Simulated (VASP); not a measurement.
# MgSnSb2 (P3m1) in VASP: a series of runs

One crystal, MgSnSb2, is run at these levels: r2SCAN, PBE; tasks: single point.

Program: VASP 6.6.1. These are calculated values, not measurements. Logs are shortened: lines on timing, memory, paths and dates and some standing lists are left out, and cuts for length are marked.

## Step 1: The cell of the first run

Symmetry: P3m1, No. 156, trigonal system. The conventional cell has a = 4.403 Å, b = 4.403 Å, c = 7.159 Å, α = 90.00°, β = 90.00°, γ = 120.00°. Around Mg (site symmetry 3m) lie 4 Sb at 2.59 to 2.77 Å. Sn (site symmetry 3m) is surrounded by 4 Sb at 2.68 to 2.82 Å. Around Sb (site symmetry 3m) lie 1 Mg at 2.77 Å and 3 Sn at 2.82 Å. Around Sb (site symmetry 3m) lie 3 Mg at 2.59 Å and 1 Sn at 2.68 Å.

The cell was built by a generator and needn't be a form met in nature.

## Step 2: Single point, r2SCAN (hydrostatic strain -4.9%)

The input, POSCAR:

```
MgSnSb2
1.0
    4.4032008760      0.0000000000      0.0000000000
   -2.2016004380      3.8132838166      0.0000000000
    0.0000000000      0.0000000000      7.1587060615
Mg Sn Sb
1 1 2
Direct
    0.3333333333      0.6666666667     -0.0308137951
    0.6666666667      0.3333333333      0.5251765427
    0.3333333333      0.6666666667      0.3562025838
    0.6666666667      0.3333333333      0.8994346685
```

The input, INCAR.step1:

```
SYSTEM = MgSnSb2
PREC = Accurate
ENCUT = 520
ISMEAR = -1
SIGMA = 0.02
LREAL = .False.
LASPH = .True.
NELM = 100
NBANDS = 21
GGA = PE
ALGO = Normal
EDIFF = 1E-4
LWAVE = .True.
LCHARG = .False.
```

The input, INCAR.step2:

```
SYSTEM = MgSnSb2
PREC = Accurate
ENCUT = 520
EDIFF = 1E-7
ISMEAR = -1
SIGMA = 0.02
LREAL = .False.
LASPH = .True.
NELM = 100
ALGO = Normal
ISIF = 2
LWAVE = .False.
LCHARG = .False.
METAGGA = R2SCAN
LMIXTAU = .True.
NBANDS = 21
ISTART = 1
```

The input, KPOINTS:

```
regular mesh
0
Gamma
  6 6 4
  0 0 0
```

Potentials or basis: VASP PAW PBE potentials, release 64 (Mg, Sn_d, Sb).

Launch:

```bash
$ cat potpaw_PBE.64/Mg/POTCAR potpaw_PBE.64/Sn_d/POTCAR potpaw_PBE.64/Sb/POTCAR > POTCAR
$ cp INCAR.step1 INCAR
$ mpirun -np 1 vasp_std > vasp.out
$ cp INCAR.step2 INCAR
$ mpirun -np 1 vasp_std > vasp.out
```

OUTCAR:

```text
SYSTEM = MgSnSb2
   PREC = Accurate
   ENCUT = 520
   EDIFF = 1E-7
   ISMEAR = -1
   LREAL = .False.
   LASPH = .True.
   NELM = 100
   ISIF = 2
   METAGGA = R2SCAN
   ISTART = 1

 ion  position               nearest neighbor table
   1  0.333  0.667  0.969-   4 2.59   4 2.59   4 2.59   3 2.77
   2  0.667  0.333  0.525-   4 2.68   3 2.82   3 2.82   3 2.82
   3  0.333  0.667  0.356-   1 2.77   2 2.82   2 2.82   2 2.82
   4  0.667  0.333  0.899-   1 2.59   1 2.59   1 2.59   2 2.68

  LATTYP: Found a hexagonal cell.
 ALAT       =     4.4032008760
 C/A-ratio  =     1.6257959296

  Lattice vectors:

 A1 = (   4.4032008760,   0.0000000000,   0.0000000000)
 A2 = (  -2.2016004380,   3.8132838166,   0.0000000000)
 A3 = (   0.0000000000,   0.0000000000,   7.1587060615)

Analysis of symmetry for initial positions (statically):
=====================================================================
 Subroutine PRICEL returns:
 Original cell was already a primitive cell.

 Routine SETGRP: Setting up the symmetry group for a
 hexagonal supercell.

 Subroutine GETGRP returns: Found  6 space group operations
 (whereof  6 operations were pure point group operations)
 out of a pool of 24 trial point group operations.

The static configuration has the point symmetry C_3v.

Analysis of symmetry for dynamics (positions and initial velocities):
=====================================================================
 Subroutine PRICEL returns:
 Original cell was already a primitive cell.

 Routine SETGRP: Setting up the symmetry group for a
 hexagonal supercell.

 Subroutine GETGRP returns: Found  6 space group operations
 (whereof  6 operations were pure point group operations)
 out of a pool of 24 trial point group operations.

The dynamic configuration has the point symmetry C_3v.

 Subroutine INISYM returns: Found  6 space group operations
 (whereof  6 operations are pure point group operations),
 and found     1 'primitive' translations

----------------------------------------------------------------------------------------

                                     Primitive cell
[... 87 lines left out ...]
   ICHARG =      0    charge: 1-file 2-atom 10-const
   ISPIN  =      1    spin polarized calculation?
   LNONCOLLINEAR =      F non collinear calculations
   LSORBIT =      F    spin-orbit coupling
   LASPH  =      T    aspherical Exc in radial PAW
   ENCUT  =  520.0 eV  38.22 Ry    6.18 a.u.   8.19  8.19 13.31*2*pi/ulx,y,z
   NELM   =    100;   NELMIN=  2; NELMDL=  0     # of ELM steps
   EDIFF  = 0.1E-06   stopping-criterion for ELM
   LREAL  =      F    real-space projection
   EDIFFG = 0.1E-05   stopping-criterion for IOM
   NSW    =      0    number of steps for IOM
   IBRION =     -1    ionic relax: 0-MD 1-quasi-New 2-CG
   NFREE  =      0    steps in history (QN), initial steepest desc. (CG)
   ISIF   =      2    stress and relaxation
   ISYM   =      2    0-nonsym 1-usesym 2-fastsym
   POTIM  = 0.5000    time-step for ionic-motion
   TEBEG  =    0.0;   TEEND  =   0.0 temperature during run
   PSTRESS=    0.0 pullay stress
   NELECT =      26.0000    total number of electrons
   NUPDOWN=      -1.0000    fix difference up-down
   EMIN   =  10.00;   EMAX   =-10.00  energy-range for DOS
   EFERMI =   0.00;   METHOD = LEGACY
   ISMEAR =    -1;   SIGMA  =   0.02  broadening in eV -4-tet -1-fermi 0-gaus
   EFERMI_NEDOS =   21; number of points for ismear=-14 and -15
   IALGO  =     38    algorithm
   IMIX   =      4    mixing-type and parameters
     AMIX     =   0.40;   BMIX     =  1.00
     AMIX_MAG =   1.60;   BMIX_MAG =  1.00
  volume/ion in A,a.u.               =      30.05       202.79
  Fermi-wavevector in a.u.,A,eV,Ry     =   0.982725  1.857080 13.139798  0.965748
  Thomas-Fermi vector in A             =   2.113829
   LORBIT       =      0    0 simple, 1 ext, 2 COOP (PROOUT), +10 PAW based schemes
   METAGGA = R2SCAN    functional components
   LHFCALC =     F    Hartree Fock is set to
   AEXX    =    0.0000 exact exchange contribution
   IVDW    =     0    specifies the selected vdW correction
   LEPSILON=     F    determine dielectric tensor
   LRPA    =     F    only Hartree local field effects (RPA)
 non-spin polarized calculation
  energy-cutoff  :      520.00
  volume of cell :      120.20
 maximum number of plane-waves:      3273
 NGX is ok and might be reduce to    36
   NGX = 17   NGY = 17   NGZ = 27

 number of electron      25.9999997 magnetization

 Free energy of the ion-electron system (eV)
  ---------------------------------------------------
  ext. energy  EPLUGINS =         0.00000000
  ---------------------------------------------------
  free energy    TOTEN  =       -80.47852777 eV

  energy without entropy =      -80.47813543  energy(sigma->0) =      -80.47833160

 E-fermi :   5.3013     XC(G=0):  -9.3437

 val. band max:        5.3012086954   @ k =   0.0000   0.0000   0.0000
 cond. band min:       5.4979160519   @ k =   0.0000   0.3333   0.2500
 fundamental gap:      0.1967073565
 Fermi energy:         5.3012980305

 k-point     1 :       0.0000    0.0000    0.0000
  band No.  band energies     occupation
      1     -17.4684      2.00000
      2     -17.4684      2.00000
      3     -17.4625      2.00000
      4     -17.4134      2.00000
      5     -17.4134      2.00000
      6      -6.9023      2.00000
[... 565 lines left out ...]
     20      11.6977      0.00000
     21      12.2145      0.00000

------------------------ aborting loop because EDIFF is reached ----------------------------------------

  FORCE on cell =-STRESS in cart. coord.  units (eV):
  Direction    XX          YY          ZZ          XY          YZ          ZX
  --------------------------------------------------------------------------------------
  -------------------------------------------------------------------------------------
  Total        6.1664385      6.1664385      5.3083465     -0.0000000      0.0000000      0.0000000
  in kB       82.1945127     82.1945127     70.7567196     -0.0000000      0.0000000      0.0000000
  external PRESSURE =      78.3819150 kB  Pullay stress =       0.0000000 kB

 VOLUME and BASIS-vectors are now :
 -----------------------------------------------------------------------------
  energy-cutoff  :      520.00
  volume of cell :      120.20
      direct lattice vectors                 reciprocal lattice vectors
     4.403200876  0.000000000  0.000000000     0.227107513  0.131120584  0.000000000
    -2.201600438  3.813283817  0.000000000     0.000000000  0.262241167  0.000000000
     0.000000000  0.000000000  7.158706062     0.000000000  0.000000000  0.139690049

 POSITION                                       TOTAL-FORCE (eV/Angst)
 -----------------------------------------------------------------------------------
     -0.00000      2.54219      6.93812         0.000000     -0.000000      0.016340
      2.20160      1.27109      3.75958         0.000000     -0.000000     -0.008364
     -0.00000      2.54219      2.54995        -0.000000     -0.000000     -0.041065
      2.20160      1.27109      6.43879        -0.000000      0.000000      0.033089
 -----------------------------------------------------------------------------------
    total drift:                                0.000003     -0.000001     -0.004157

  FREE ENERGIE OF THE ION-ELECTRON SYSTEM (eV)
  ---------------------------------------------------
  free  energy   TOTEN  =       -80.4785277651 eV

  energy  without entropy=      -80.4781354269  energy(sigma->0) =      -80.47833160
```

OUTCAR.step1:

```text
SYSTEM = MgSnSb2
   PREC = Accurate
   ENCUT = 520
   ISMEAR = -1
   LREAL = .False.
   LASPH = .True.
[... 803 lines left out ...]
      2.20160      1.27109      3.75958         0.000000      0.000000     -0.054141
     -0.00000      2.54219      2.54995        -0.000000     -0.000000     -0.178251
      2.20160      1.27109      6.43879        -0.000000     -0.000000      0.237288
 -----------------------------------------------------------------------------------
    total drift:                               -0.000000      0.000000     -0.002644

  FREE ENERGIE OF THE ION-ELECTRON SYSTEM (eV)
  ---------------------------------------------------
  free  energy   TOTEN  =       -13.4320170705 eV

  energy  without entropy=      -13.4310770054  energy(sigma->0) =      -13.43154704
```

OSZICAR.step1:

```text
N       E                     dE             d eps       ncg     rms          rms(c)
DAV:   1     0.170836204564E+03    0.17084E+03   -0.11032E+04  1008   0.120E+03
DAV:   2     0.390743623074E+01   -0.16693E+03   -0.16089E+03  1044   0.299E+02
DAV:   3    -0.132788590541E+02   -0.17186E+02   -0.16992E+02  1226   0.947E+01
DAV:   4    -0.138321066257E+02   -0.55325E+00   -0.55228E+00  1237   0.187E+01
DAV:   5    -0.138479521173E+02   -0.15845E-01   -0.15845E-01  1316   0.331E+00    0.484E+00
DAV:   6    -0.134984698945E+02    0.34948E+00   -0.43171E-01  1255   0.463E+00    0.284E+00
DAV:   7    -0.134305935826E+02    0.67876E-01   -0.57855E-01  1213   0.362E+00    0.103E+00
DAV:   8    -0.134313159324E+02   -0.72235E-03   -0.76984E-02  1118   0.152E+00    0.101E+00
DAV:   9    -0.134336986770E+02   -0.23827E-02   -0.50675E-03  1214   0.409E-01    0.475E-01
DAV:  10    -0.134318893290E+02    0.18093E-02   -0.12359E-02  1140   0.689E-01    0.327E-01
DAV:  11    -0.134320086831E+02   -0.11935E-03   -0.15720E-03  1203   0.184E-01    0.256E-01
DAV:  12    -0.134320170705E+02   -0.83874E-05   -0.22704E-05   629   0.345E-02
   1 F= -.13432017E+02 E0= -.13431547E+02  d E =-.940065E-03
```

Wall time 3.1 min (1 thread of Intel Xeon Platinum 8375C at 2.90GHz (Ice Lake), shared host); peak memory 0.31 GiB.

What came out:

```
Free energy            : -80.4785 eV
Pressure               : 7.8 GPa
Largest force          : 0.041 eV/Å
Band gap on the k mesh : none (metal or under the smearing width)
```

Forces on the atoms (eV/Å):
```
Mg   0.000  0.000  0.016
Sn   0.000  0.000 -0.008
Sb   0.000  0.000 -0.041
Sb   0.000  0.000  0.033
```

Stress tensor (GPa, compression positive):
```
8.22 0.00 0.00
0.00 8.22 0.00
0.00 0.00 7.08
```

Levels at points of the mesh, in eV from the Fermi level:
```
           k point  band 11  band 12  band 13  band 14  band 15  band 16
(0.00, 0.00, 0.00)    -0.83    -0.13     0.00     0.00     2.25     2.25
(0.50, 0.00, 0.00)    -3.09    -2.62    -0.78     0.54     2.90     3.22
(0.00, 0.00, 0.50)    -1.58    -0.35    -0.35     0.36     2.41     2.41
(0.50, 0.00, 0.50)    -2.65    -1.86    -1.26     0.33     1.33     2.99
```

Caveat: the PAW data sets were made with another functional, which shifts forces and pressure a little.

## Step 3: Single point, PBE (hydrostatic strain -4.9%)

The input, INCAR:

```
SYSTEM = MgSnSb2
ALGO     = Normal         ! electronic algorithm
EDIFF    = 1E-7           ! SCF threshold, eV
ENCUT    = 520            ! plane-wave cutoff, eV
GGA      = PE             ! functional
ISIF     = 2              ! what is computed and relaxed
ISMEAR   = -1             ! smearing method
LASPH    = .True.         ! aspherical terms in the spheres
LCHARG   = .False.        ! write CHGCAR
LREAL    = .False.        ! projectors in reciprocal space
LWAVE    = .False.        ! write WAVECAR
NBANDS   = 21             ! bands
NELM     = 100            ! most SCF steps
PREC     = Accurate       ! precision mode
SIGMA    = 0.02           ! smearing width, eV
```

The input, KPOINTS:

```
k-points
0
Gamma
  6 6 4
  0 0 0
```

POSCAR is that of step 2.

Potentials or basis: VASP PAW PBE potentials, release 64 (Mg, Sn_d, Sb).

Launch:

```bash
$ cat potpaw_PBE.64/Mg/POTCAR potpaw_PBE.64/Sn_d/POTCAR potpaw_PBE.64/Sb/POTCAR > POTCAR
$ mpirun -np 1 vasp_std > vasp.out
```

Run time: 50 s. Hardware: 1 thread of Intel Xeon Platinum 8375C at 2.90GHz (Ice Lake), shared host; peak memory 0.28 GiB.

Results (log left out):

* Free energy: -13.4320 eV
* Pressure: 8.9 GPa
* Largest force: 0.238 eV/Å
* Band gap on the k mesh: none (metal or under the smearing width)

Forces in eV/Å, atoms in the order of the input:
```
Mg   0.000  0.000 -0.005
Sn   0.000  0.000 -0.055
Sb   0.000  0.000 -0.178
Sb   0.000  0.000  0.238
```

Stress tensor (GPa, compression positive):
```
9.23 0.00 0.00
0.00 9.23 0.00
0.00 0.00 8.14
```

Levels at points of the mesh, in eV from the Fermi level:
| k point | band 11 | band 12 | band 13 | band 14 | band 15 | band 16 |
| --- | --- | --- | --- | --- | --- | --- |
| (0.00, 0.00, 0.00) | -0.93 | -0.21 | 0.05 | 0.05 | 2.12 | 2.12 |
| (0.50, 0.00, 0.00) | -2.90 | -2.51 | -0.72 | 0.39 | 2.65 | 3.02 |
| (0.00, 0.00, 0.50) | -1.45 | -0.29 | -0.29 | 0.16 | 2.27 | 2.27 |
| (0.50, 0.00, 0.50) | -2.53 | -1.77 | -1.19 | 0.21 | 1.12 | 2.65 |

Spin-orbit coupling is left out, which matters for the levels of Sb.
